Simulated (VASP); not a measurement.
Computed with PBEsol GGA, VASP's PBE PAW potentials (set 64) (plane waves; VASP). For the first row: Run with 520 eV cut-off, 10×10×7 Γ-centred mesh, first-order Methfessel-Paxton smearing of 0.10 eV, potentials P.

```
system     energy (eV/atom)
---------  ----------------
P (black)           -5.7624
P atom              -1.8565
```

Atoms are spin-polarised in a large box without symmetry, with the spin fixed by Hund's rule, and may not be in the lowest state of each functional; no zero-point energy is added. Without a dispersion term in the relaxation, distances and binding between the weakly bound layers, chains or molecules are unreliable, and so is what depends on them.

The cohesive energy per atom of P follows from these two rows. The references average (4×(-1.8565))/4 = -1.8565 eV, so the cohesive energy is -1.8565 − (-5.7624) = 3.906 eV/atom.

The compound is P in the black structure.
